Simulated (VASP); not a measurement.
OSZICAR of a VASP run on Nb₂C:

File OSZICAR:
```
       N       E                     dE             d eps       ncg     rms          rms(c)
DAV:   1     0.247017607536E+03    0.24702E+03   -0.15256E+04   922   0.115E+03
DAV:   2    -0.712680758272E+01   -0.25414E+03   -0.24837E+03   923   0.429E+02
DAV:   3    -0.326045352218E+02   -0.25478E+02   -0.24798E+02  1254   0.996E+01
DAV:   4    -0.344598295694E+02   -0.18553E+01   -0.17949E+01  1057   0.248E+01
DAV:   5    -0.345858042637E+02   -0.12597E+00   -0.12494E+00  1236   0.584E+00    0.155E+01
DAV:   6    -0.287823905993E+02    0.58034E+01   -0.43967E+01   961   0.397E+01    0.489E+00
DAV:   7    -0.286602507637E+02    0.12214E+00   -0.23202E+00   993   0.117E+01    0.260E+00
DAV:   8    -0.286658066755E+02   -0.55559E-02   -0.45804E-01  1232   0.468E+00    0.108E+00
DAV:   9    -0.286663336684E+02   -0.52699E-03   -0.15846E-01   990   0.249E+00    0.537E-01
DAV:  10    -0.286618175606E+02    0.45161E-02   -0.37823E-02   988   0.132E+00    0.794E-02
DAV:  11    -0.286615899313E+02    0.22763E-03   -0.19819E-03  1036   0.399E-01    0.875E-02
DAV:  12    -0.286613734735E+02    0.21646E-03   -0.42710E-04  1084   0.139E-01    0.298E-02
DAV:  13    -0.286611555593E+02    0.21791E-03   -0.10616E-04  1052   0.511E-02    0.150E-02
DAV:  14    -0.286613126612E+02   -0.15710E-03   -0.44363E-05   908   0.320E-02    0.109E-02
DAV:  15    -0.286614915300E+02   -0.17887E-03   -0.26451E-05   764   0.191E-02    0.713E-03
DAV:  16    -0.286616094680E+02   -0.11794E-03   -0.90910E-06   836   0.156E-02    0.429E-03
DAV:  17    -0.286616472370E+02   -0.37769E-04   -0.26922E-06   692   0.105E-02    0.251E-03
DAV:  18    -0.286616558241E+02   -0.85871E-05   -0.47824E-07   596   0.490E-03    0.140E-03
DAV:  19    -0.286616596853E+02   -0.38612E-05   -0.27072E-07   580   0.291E-03    0.655E-04
DAV:  20    -0.286616603066E+02   -0.62130E-06   -0.93121E-08   526   0.276E-03
   1 F= -.28661660E+02 E0= -.28614210E+02  d E =-.949009E-01
```

**Question.** Which electronic solver shows in the log?

**Answer.** It is blocked Davidson (ALGO = Normal, or the opening steps of other solvers). The INCAR had ALGO = Normal.

**Question.** Can the final energy be trusted as converged?

**Answer.** The run converged. It stopped with EDIFF = 1E-6, NELM = 100 (PBE GGA, plane waves, VASP's PBE PAW potentials (set 64)).  The cell holds a wide vacuum, so values per volume refer to the whole cell.

The cell is a sheet with vacuum, built from a generated structure.
